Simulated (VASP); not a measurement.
Level of theory: PBE GGA, VASP's PBE PAW potentials (set 64) (plane waves; VASP).

VASP ran on this input.

**POSCAR**
```
TlCl
3.840
  1.0000000000   0.0000000000   0.0000000000
  0.0000000000   1.0000000000   0.0000000000
  0.0000000000   0.0000000000   1.0000000000
Tl Cl
1 1
direct
  0.0000000000   0.0000000000   0.0000000000
  0.5000000000   0.5000000000   0.5000000000
```

**INCAR**
```
LASPH = .TRUE.
LREAL = .FALSE.   ! projection in real space or not
GGA = PE   ! PBE
NELM = 100
LCHARG = .FALSE.
ISMEAR = 0
LWAVE = .FALSE.
ISIF = 2   ! forces and stress, cell fixed
ENCUT = 400
LMAXMIX = 4   ! l cut-off of mixed one-centre charges
PREC = Accurate
SIGMA = 0.05   ! width (eV)
SYSTEM = TlCl
ALGO = Normal   ! blocked Davidson
EDIFF = 1E-6   ! SCF stop (eV)
```

### KPOINTS
```
Regular mesh
0
M
 6 6 6
```

POTCAR, in this order: Tl_d Cl (PBE.64 set). Program: vasp_std.

The resulting files:

OUTCAR:
```
 ion  position               nearest neighbor table
   1  0.000  0.000  0.000-   2 3.33   2 3.33   2 3.33   2 3.33   2 3.33   2 3.33   2 3.33   2 3.33
  LATTYP: Found a simple cubic cell.
 ALAT       =     3.8400000000
 Subroutine PRICEL returns:
 Original cell was already a primitive cell.
 Subroutine GETGRP returns: Found 48 space group operations
The static configuration has the point symmetry O_h .
The dynamic configuration has the point symmetry O_h .
 Subroutine INISYM returns: Found 48 space group operations
 Subroutine IBZKPT returns following result:
 Found     10 irreducible k-points:

 Following reciprocal coordinates:
            Coordinates               Weight
  0.083333  0.083333  0.083333      8.000000
  0.250000  0.083333  0.083333     24.000000
  0.416667  0.083333  0.083333     24.000000
  0.250000  0.250000  0.083333     24.000000
  0.416667  0.250000  0.083333     48.000000
  0.416667  0.416667  0.083333     24.000000
  0.250000  0.250000  0.250000      8.000000
  0.416667  0.250000  0.250000     24.000000
  0.416667  0.416667  0.250000     24.000000
  0.416667  0.416667  0.416667      8.000000
   k-points           NKPTS =     10   k-points in BZ     NKDIM =     10   number of bands    NBANDS=     14
   number of dos      NEDOS =    301   number of ions     NIONS =      2
   total plane-waves  NPLWV =  21952
   dimension x,y,z NGX =    28 NGY =   28 NGZ =   28
   dimension x,y,z NGXF=    56 NGYF=   56 NGZF=   56
   ions per type =               1   1
   PREC   = accura    normal or accurate (medium, high low for compatibility)
   ISTART =      0    job   : 0-new  1-cont  2-samecut
   ICHARG =      2    charge: 1-file 2-atom 10-const
   ISPIN  =      1    spin polarized calculation?
   LNONCOLLINEAR =      F non collinear calculations
   LSORBIT =      F    spin-orbit coupling
   INIWAV =      1    electr: 0-lowe 1-rand  2-diag
   ENCUT  =  400.0 eV  29.40 Ry    5.42 a.u.   6.26  6.26  6.26*2*pi/ulx,y,z
   NELM   =    100;   NELMIN=  2; NELMDL= -5     # of ELM steps
   EDIFF  = 0.1E-05   stopping-criterion for ELM
   LREAL  =      F    real-space projection
   NLSPLINE    = F    spline interpolate recip. space projectors
   LMAXMIX     =    4 max onsite mixed and CHGCAR
   VOSKOWN=      0    Vosko Wilk Nusair interpolation
   EDIFFG = 0.1E-04   stopping-criterion for IOM
   NSW    =      0    number of steps for IOM
   NBLOCK =      1;   KBLOCK =      1    inner block; outer block
   IBRION =     -1    ionic relax: 0-MD 1-quasi-New 2-CG
   NFREE  =      0    steps in history (QN), initial steepest desc. (CG)
   ISIF   =      2    stress and relaxation
   ISYM   =      2    0-nonsym 1-usesym 2-fastsym
   TEIN   =    0.0    initial temperature
   TEBEG  =    0.0;   TEEND  =   0.0 temperature during run
   SMASS  =  -3.00    Nose mass-parameter (am)
   PSTRESS=    0.0 pullay stress
   NELECT =      20.0000    total number of electrons
   EFERMI =   0.00;   METHOD = LEGACY
   ISMEAR =     0;   SIGMA  =   0.05  broadening in eV -4-tet -1-fermi 0-gaus
   IALGO  =     38    algorithm
   LDIAG  =      T    sub-space diagonalisation (order eigenvalues)
   IMIX   =      4    mixing-type and parameters
     AMIX     =   0.40;   BMIX     =  1.00
     AMIX_MAG =   1.60;   BMIX_MAG =  1.00
     AMIN     =   0.10
   GGA     = PE    functional components
   VOSKOWN =     0    Vosko Wilk Nusair interpolation
   LHFCALC =     F    Hartree Fock is set to
   LHFONE  =     F    Hartree Fock one center treatment
   AEXX    =    0.0000 exact exchange contribution
   IVDW    =     0    specifies the selected vdW correction
   LEPSILON=     F    determine dielectric tensor
   LRPA    =     F    only Hartree local field effects (RPA)
  energy-cutoff  :      400.00
  volume of cell :       56.62
...
```

File OSZICAR:
```
       N       E                     dE             d eps       ncg     rms          rms(c)
DAV:   1     0.824348680419E+02    0.82435E+02   -0.88400E+03   320   0.101E+03
DAV:   2    -0.304271099972E+01   -0.85478E+02   -0.80894E+02   334   0.226E+02
DAV:   3    -0.639301204005E+01   -0.33503E+01   -0.33434E+01   310   0.406E+01
DAV:   4    -0.641855906016E+01   -0.25547E-01   -0.25545E-01   346   0.426E+00
DAV:   5    -0.641887613096E+01   -0.31707E-03   -0.31707E-03   322   0.463E-01    0.321E+00
DAV:   6    -0.603453446546E+01    0.38434E+00   -0.76953E-01   334   0.519E+00    0.208E+00
DAV:   7    -0.600774278252E+01    0.26792E-01   -0.15788E-01   298   0.208E+00    0.127E+00
DAV:   8    -0.600710152003E+01    0.64126E-03   -0.22424E-02   328   0.116E+00    0.204E-01
DAV:   9    -0.600664647877E+01    0.45504E-03   -0.22492E-03   328   0.279E-01    0.999E-02
DAV:  10    -0.600684827684E+01   -0.20180E-03   -0.55819E-04   310   0.136E-01    0.330E-02
DAV:  11    -0.600684174547E+01    0.65314E-05   -0.30623E-05   334   0.429E-02    0.103E-02
DAV:  12    -0.600684205244E+01   -0.30697E-06   -0.37228E-06   304   0.151E-02
   1 F= -.60068421E+01 E0= -.60068421E+01  d E =-.478857E-12
```

**OUTCAR**
```
------------------------ aborting loop because EDIFF is reached ----------------------------------------
  FORCE on cell =-STRESS in cart. coord.  units (eV):
  Direction    XX          YY          ZZ          XY          YZ          ZX
  --------------------------------------------------------------------------------------
  Total        0.3742130      0.3742130      0.3742130      0.0000000      0.0000000     -0.0000000
  in kB       10.5885317     10.5885317     10.5885317      0.0000000      0.0000000     -0.0000000
  external PRESSURE =      10.5885317 kB  Pullay stress =       0.0000000 kB
  volume of cell :       56.62
      direct lattice vectors                 reciprocal lattice vectors
     3.840000000  0.000000000  0.000000000     0.260416667  0.000000000  0.000000000
     0.000000000  3.840000000  0.000000000     0.000000000  0.260416667  0.000000000
     0.000000000  0.000000000  3.840000000     0.000000000  0.000000000  0.260416667
  FREE ENERGIE OF THE ION-ELECTRON SYSTEM (eV)
  ---------------------------------------------------
  free  energy   TOTEN  =        -6.0068420524 eV

  energy  without entropy=       -6.0068420524  energy(sigma->0) =       -6.00684205
```
(Selected blocks of OUTCAR.)

The compound is TlCl in the CsCl type structure. The cell was not relaxed at this level. The run is one of a series of settings (KPOINTS 6×6×6 Monkhorst-Pack mesh against the base run), some of them coarse on purpose.
